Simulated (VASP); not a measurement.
An input for the unnamed code (written as the equivalent of a VASP run, and not itself run):

Unnamed-code input:
```yaml
crystal:
  lattice:
    - [-1.9254100, 1.9254100, 4.7325900]
    - [1.9254100, -1.9254100, 4.7325900]
    - [1.9254100, 1.9254100, -4.7325900]
  atoms:
    - { symbol: Li, position: [0.0000000, 0.0000000, 0.0000000] }
    - { symbol: Cu, position: [0.7500000, 0.2500000, 0.5000000] }
    - { symbol: Cu, position: [0.2500000, 0.7500000, 0.5000000] }
    - { symbol: P, position: [0.6126600, 0.6126600, 0.0000000] }
    - { symbol: P, position: [0.3873400, 0.3873400, 0.0000000] }
kpoints:
  mp_grid: { grid: [10, 10, 10] }
hamiltonian:
  xc: pbe
  pseudopotentials: { kind: paw }
  hubbard:
    sites:
      - { species: Cu, l: d, u_eff: 2 }
scf:
  occupations: { method: methfessel_paxton, width: 0.1 }
  max_iter: 100
output: { forces: true, stress: true, eigenvalues: true }
```

Q: Translate this input to VASP (INCAR, KPOINTS, POSCAR, choice of POTCAR).

A: This is not unique; one that fits is 
**INCAR**
```
! general
SYSTEM    = Li(CuP)2
PREC      = Accurate
ENCUT     = 520   ! plane-wave cut-off (eV)
LREAL     = F   ! projection in real space or not
LASPH     = T   ! aspherical one-centre terms

! electronic loop
EDIFF     = 1E-6
NELM      = 100
ALGO      = Normal
LMAXMIX   = 4   ! l cut-off of mixed one-centre charges

! smearing
ISMEAR    = 1   ! Methfessel-Paxton
SIGMA     = 0.1

! functional
GGA       = PE   ! PBE

! DFT+U
LDAU      = T
LDAUTYPE  = 2   ! Dudarev
LDAUL     = -1 2 -1
LDAUU     = 0 2.0 0
LDAUJ     = 0 0 0
LDAUPRINT = 1

! ions
ISIF      = 2   ! forces and stress, cell fixed

! output
LWAVE     = F
LCHARG    = F
LORBIT    = 10
```

### POSCAR
```
Li(CuP)2
1
   -1.9254100000     1.9254100000     4.7325900000
    1.9254100000    -1.9254100000     4.7325900000
    1.9254100000     1.9254100000    -4.7325900000
Li Cu P
1 2 2
Direct
  0.0000000000   0.0000000000   0.0000000000
  0.7500000000   0.2500000000   0.5000000000
  0.2500000000   0.7500000000   0.5000000000
  0.6126600000   0.6126600000   0.0000000000
  0.3873400000   0.3873400000   0.0000000000
```

File KPOINTS:
```
Automatic mesh
0
Gamma
10 10 10
0 0 0
```

POTCAR, in this order: Li_sv Cu P (PBE.64 set). Program: vasp_std.

Limits of the translation: each code has its own PAW files, so the cut-off isn't converted (ENCUT is set for VASP's; basis.ecutwfc is left out, and the unnamed code then takes the one that its files recommend); the unnamed code stops its SCF on the density residual and VASP on the energy change (EDIFF); the +U projectors differ, so the same U acts differently.

The structure comes from a computed database's Cu2LiP2 entry (I4/mmm); how it stands against other phases isn't given here. The cell was not relaxed at this level. The run is one of a series of settings (LDAU = .TRUE., LDAUJ = 0 0 0, LDAUL = -1 2 -1, LDAUTYPE = 2, LDAUU = 0 2.0 0 against the base run), some of them coarse on purpose.
